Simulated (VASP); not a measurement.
Level of theory: revTPSS meta-GGA, VASP's PBE PAW potentials (set 64) (plane waves; VASP).

VASP input:

### INCAR
```
SYSTEM=GaN
PREC=Accurate; ENCUT=520; LREAL=.FALSE.
LASPH=.TRUE.
EDIFF=1E-7; NELM=100; ALGO=Normal
LMAXMIX=4; LMIXTAU=.TRUE.
ISMEAR=0; SIGMA=0.05
METAGGA=RTPSS
IBRION=2; NSW=30; ISIF=4
EDIFFG=-0.01
LWAVE=.FALSE.; LCHARG=.FALSE.
```

File KPOINTS:
```
Automatic mesh
0
Gamma
8 8 4
0 0 0
```

### POSCAR
```
GaN
1
    1.6308287576    -2.8246782273     0.0000000000
    1.6308287576     2.8246782273     0.0000000000
    0.0000000000     0.0000000000     5.3073754945
Ga N
2 2
Direct
  0.6666670000   0.3333330000   0.5000812930
  0.3333330000   0.6666670000   0.0000812930
  0.6666670000   0.3333330000   0.8769187070
  0.3333330000   0.6666670000   0.3769187070
```

POTCAR, in this order: Ga_d N (PBE.64 set). Program: vasp_std.

The run wrote:

**OUTCAR**
```
 ion  position               nearest neighbor table
   1  0.667  0.333  0.500-   4 1.99   4 1.99   4 1.99   3 2.00
   2  0.333  0.667  0.000-   3 1.99   3 1.99   3 1.99   4 2.00
   3  0.667  0.333  0.877-   2 1.99   2 1.99   2 1.99   1 2.00
   4  0.333  0.667  0.377-   1 1.99   1 1.99   1 1.99   2 2.00
  LATTYP: Found a hexagonal cell.
 ALAT       =     3.2616574812
 C/A-ratio  =     1.6272019748
 Subroutine PRICEL returns:
 Original cell was already a primitive cell.
 Subroutine GETGRP returns: Found 12 space group operations
The static configuration has the point symmetry C_3v.
 The point group associated with its full space group is C_6v.
The dynamic configuration has the point symmetry C_3v.
 Subroutine INISYM returns: Found 12 space group operations
 Subroutine IBZKPT returns following result:
 Found     30 irreducible k-points:

 Following reciprocal coordinates:
            Coordinates               Weight
  0.000000  0.000000  0.000000      1.000000
  0.125000  0.000000  0.000000      6.000000
  0.250000  0.000000  0.000000      6.000000
  0.375000  0.000000  0.000000      6.000000
  0.500000  0.000000  0.000000      3.000000
  0.125000  0.125000  0.000000      6.000000
  0.250000  0.125000  0.000000     12.000000
  0.375000  0.125000  0.000000     12.000000
  0.250000  0.250000  0.000000      6.000000
  0.375000  0.250000  0.000000      6.000000
  0.000000  0.000000  0.250000      2.000000
  0.125000  0.000000  0.250000     12.000000
  0.250000  0.000000  0.250000     12.000000
  0.375000  0.000000  0.250000     12.000000
  0.500000  0.000000  0.250000      6.000000
  0.125000  0.125000  0.250000     12.000000
  0.250000  0.125000  0.250000     24.000000
  0.375000  0.125000  0.250000     24.000000
  0.250000  0.250000  0.250000     12.000000
  0.375000  0.250000  0.250000     12.000000
  0.000000  0.000000  0.500000      1.000000
  0.125000  0.000000  0.500000      6.000000
  0.250000  0.000000  0.500000      6.000000
  0.375000  0.000000  0.500000      6.000000
  0.500000  0.000000  0.500000      3.000000
  0.125000  0.125000  0.500000      6.000000
  0.250000  0.125000  0.500000     12.000000
  0.375000  0.125000  0.500000     12.000000
  0.250000  0.250000  0.500000      6.000000
  0.375000  0.250000  0.500000      6.000000
   k-points           NKPTS =     30   k-points in BZ     NKDIM =     30   number of bands    NBANDS=     22
   number of dos      NEDOS =    301   number of ions     NIONS =      4
   total plane-waves  NPLWV =  23040
   dimension x,y,z NGX =    24 NGY =   24 NGZ =   40
   dimension x,y,z NGXF=    48 NGYF=   48 NGZF=   80
   ions per type =               2   2
   PREC   = accura    normal or accurate (medium, high low for compatibility)
   ISTART =      0    job   : 0-new  1-cont  2-samecut
   ICHARG =      2    charge: 1-file 2-atom 10-const
   ISPIN  =      1    spin polarized calculation?
   LNONCOLLINEAR =      F non collinear calculations
   LSORBIT =      F    spin-orbit coupling
   INIWAV =      1    electr: 0-lowe 1-rand  2-diag
   ENCUT  =  520.0 eV  38.22 Ry    6.18 a.u.   6.06  6.06  9.87*2*pi/ulx,y,z
   NELM   =    100;   NELMIN=  2; NELMDL= -5     # of ELM steps
   EDIFF  = 0.1E-06   stopping-criterion for ELM
   LREAL  =      F    real-space projection
   NLSPLINE    = F    spline interpolate recip. space projectors
   LMAXMIX     =    4 max onsite mixed and CHGCAR
   VOSKOWN=      0    Vosko Wilk Nusair interpolation
   EDIFFG = -.1E-01   stopping-criterion for IOM
   NSW    =     30    number of steps for IOM
   NBLOCK =      1;   KBLOCK =     30    inner block; outer block
   IBRION =      2    ionic relax: 0-MD 1-quasi-New 2-CG
   NFREE  =      1    steps in history (QN), initial steepest desc. (CG)
...
```

File OSZICAR:
```
       N       E                     dE             d eps       ncg     rms          rms(c)
DAV:   1     0.280606942286E+03    0.28061E+03   -0.18830E+04  1364   0.305E+03
DAV:   2     0.242541303772E+02   -0.25635E+03   -0.24912E+03  1374   0.535E+02
DAV:   3    -0.128038036864E+02   -0.37058E+02   -0.36736E+02  1608   0.169E+02
DAV:   4    -0.142938933162E+02   -0.14901E+01   -0.14867E+01  1840   0.365E+01
DAV:   5    -0.143178750294E+02   -0.23982E-01   -0.23954E-01  1552   0.417E+00    0.918E+00
DAV:   6    -0.166336344968E+02   -0.23158E+01   -0.11608E+01  2174   0.503E+01    0.437E+00
DAV:   7    -0.153093399573E+02    0.13243E+01   -0.22218E+00  1950   0.219E+01    0.166E+00
DAV:   8    -0.153046538527E+02    0.46861E-02   -0.13762E+00  1536   0.943E+00    0.123E+00
DAV:   9    -0.146151119335E+02    0.68954E+00   -0.76796E-01  1332   0.828E+00    0.304E-01
DAV:  10    -0.152650033732E+02   -0.64989E+00   -0.61721E-01  1336   0.804E+00    0.392E-01
DAV:  11    -0.155005714005E+02   -0.23557E+00   -0.14278E-01  1348   0.439E+00    0.934E-02
DAV:  12    -0.155337155665E+02   -0.33144E-01   -0.96628E-03  1554   0.106E+00    0.529E-02
DAV:  13    -0.155369350301E+02   -0.32195E-02   -0.44434E-03  1644   0.939E-01    0.378E-02
DAV:  14    -0.155370150027E+02   -0.79973E-04   -0.19170E-03  1568   0.787E-01    0.314E-02
DAV:  15    -0.155374690492E+02   -0.45405E-03   -0.54214E-04  1766   0.242E-01    0.705E-03
DAV:  16    -0.155375236042E+02   -0.54555E-04   -0.65351E-05  1746   0.624E-02    0.111E-02
DAV:  17    -0.155375232523E+02    0.35190E-06   -0.21979E-06  1528   0.194E-02    0.900E-03
DAV:  18    -0.155375246570E+02   -0.14047E-05   -0.75371E-06  1972   0.216E-02    0.125E-03
DAV:  19    -0.155375242250E+02    0.43207E-06   -0.59377E-07  1448   0.681E-03    0.110E-03
DAV:  20    -0.155375240327E+02    0.19228E-06   -0.20546E-07  1146   0.449E-03    0.131E-03
DAV:  21    -0.155375240284E+02    0.42446E-08   -0.33062E-08   768   0.213E-03
   1 F= -.15537524E+02 E0= -.15537524E+02  d E =-.155375E+02
```

**OUTCAR**
```
------------------------ aborting loop because EDIFF is reached ----------------------------------------
  FORCE on cell =-STRESS in cart. coord.  units (eV):
  Direction    XX          YY          ZZ          XY          YZ          ZX
  --------------------------------------------------------------------------------------
  Total       -2.9720837     -2.9720836     -2.9529954      0.0000000      0.0000000      0.0000000
  in kB      -97.3832940    -97.3832913    -96.7578481      0.0000000      0.0000000      0.0000000
  external PRESSURE =     -97.1748111 kB  Pullay stress =       0.0000000 kB
  volume of cell :       48.90
      direct lattice vectors                 reciprocal lattice vectors
     1.630828758 -2.824678227  0.000000000     0.306592582 -0.177011312  0.000000000
     1.630828758  2.824678227  0.000000000     0.306592582  0.177011312  0.000000000
     0.000000000  0.000000000  5.307375494     0.000000000  0.000000000  0.188417044
  FREE ENERGIE OF THE ION-ELECTRON SYSTEM (eV)
  ---------------------------------------------------
  free  energy   TOTEN  =       -15.5375240284 eV

  energy  without entropy=      -15.5375240284  energy(sigma->0) =      -15.53752403

 reached required accuracy - stopping structural energy minimisation
```
(Selected blocks of OUTCAR.)

The compound is GaN in the wurtzite structure. This cell is one point of a volume scan, at 1.06 of the reference volume.
